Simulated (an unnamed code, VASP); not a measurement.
One calculation of HfIBr, two programs

```xyz
3
Lattice="3.7160 0.0000 0.0000 -1.8580 3.0649 0.0000 0.0000 0.0000 32.0000" Properties=species:S:1:pos:R:3 pbc="T T T"
Hf    0.0000    0.0020   16.0621
Br    0.0000    2.0763   17.9059
I     1.8580    0.9866   14.0320
```

Change from the starting cell: strain along x +0.050, atoms relaxed.

Alike in both runs: functional PBE; dispersion D3(BJ); k mesh 15 × 15 × 1; occupations gaussian, width 0.1 eV; no spin polarisation.

The unnamed code relaxed the structure, and its values are those at the end. VASP's run is a single point on that final structure, the one shown.

|  | VASP | unnamed code |
| --- | --- | --- |
| version | VASP 6.6.1 | unnamed code |
| potentials or method | VASP PAW PBE potentials, release 64 (Hf_pv, Br, I) | scalar-relativistic, plane waves, PAW |
| plane-wave cutoff (eV) | 520 | 420 |
| valence electrons in the cell | 24 | 50 |

|  | VASP | unnamed code | unnamed code less VASP |
| --- | --- | --- | --- |
| gap on the k mesh at the Fermi level (eV) | none | none | - |
| rms of the force components (eV/Å) | 0.026 | 0.005 | -0.0212 |

A gap of «none» marks a metal or a gap that the smearing closes. The two sets of potentials don't hold the same shells in valence. The unnamed code warned: «stress_scf_threshold_loose».

The runs have no spin-orbit coupling, so splittings on Hf, I are missing.
